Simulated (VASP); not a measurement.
Here is a VASP 6.6.1 calculation.

The input INCAR:

```
SYSTEM = Ir3Ru4
  ALGO = Fast
  DIPOL = 0.5 0.5 0.496
  EDIFF = 1E-6
  EDIFFG = -0.02
  ENCUT = 240
  GGA = PE
  IBRION = 2
  IDIPOL = 3
  ISIF = 2
  ISMEAR = 1
  KPAR = 2
  LASPH = .TRUE.
  LCHARG = .FALSE.
  LDIPOL = .TRUE.
  LREAL = .FALSE.
  LWAVE = .FALSE.
  NELM = 120
  NSW = 90
  PREC = Accurate
  SIGMA = 0.1
```

File KPOINTS:

```
k-points
0
G
  14 14 1
  0 0 0
```

The input POSCAR:

```
Ir3Ru4
1.0
    2.7193470000      0.0000000000      0.0000000000
   -1.3596735000      2.3550235400      0.0000000000
    0.0000000000      0.0000000000     25.7524302000
Ru Ir
4 3
Selective dynamics
Direct
    0.3333330000      0.6666670000      0.2329877200  F F F
    0.6666670000      0.3333330000      0.3164044300  T T T
    0.3333330000      0.6666670000      0.3998211400  T T T
    0.6666670000      0.3333330000      0.4832378500  T T T
    0.6666670000      0.3333330000      0.5919654600  T T T
    0.3333340000      0.6666660000      0.6794908300  T T T
    0.0000000000      1.0000000000      0.7670122800  T T T
```

Potentials or basis: VASP PAW PBE potentials, release 64 (Ru_pv, Ir).

Run with:

```sh
$ cat potpaw_PBE.64/Ru_pv/POTCAR potpaw_PBE.64/Ir/POTCAR > POTCAR
$ mpirun -np 2 vasp_std > vasp.out
```

Question: Predict the band gap on the k mesh.

Answer: None (metal or under the smearing width).

Question: What does it give for the energy gained by relaxing?

Answer: 38.4 meV/atom.

The path:
```csv
step,energy change (eV),largest force (eV/Å),pressure (GPa)
1,0.0000,0.6188,-10.31
2,-0.0468,0.5260,-10.40
3,-0.0791,0.7412,-10.20
4,-0.1116,0.5393,-10.26
5,-0.1249,0.5410,-10.18
6,-0.1553,0.7425,-9.93
7,-0.1658,0.9104,-9.56
8,-0.1793,0.8668,-9.16
9,-0.1858,0.8155,-8.64
10,-0.1948,0.7630,-8.51
11,-0.2174,0.5972,-8.14
12,-0.2413,0.4713,-7.28
13,-0.2593,0.1934,-7.01
14,-0.2618,0.2016,-6.84
15,-0.2650,0.1630,-6.56
16,-0.2656,0.1657,-6.39
17,-0.2675,0.1187,-6.18
18,-0.2676,0.0872,-6.23
19,-0.2682,0.0515,-6.22
20,-0.2682,0.0522,-6.22
21,-0.2684,0.0419,-6.18
22,-0.2684,0.0417,-6.18
23,-0.2685,0.0449,-6.13
24,-0.2685,0.0470,-6.08
25,-0.2686,0.0404,-6.05
26,-0.2686,0.0392,-6.04
27,-0.2687,0.0349,-6.02
```

Caveat: the cutoff is under 1.25 times the usual one of these potentials, so pressure, stress and relaxed cells hold a basis-set (Pulay) error. The run has no spin-orbit coupling, so splittings on Ir are missing.

Timing: the PBE relaxation behind this (7 atoms in its input) took 16 min of wall time on 2 MPI ranks of Intel Xeon Platinum 8375C (Ice Lake). The host was shared, so the time is rough.
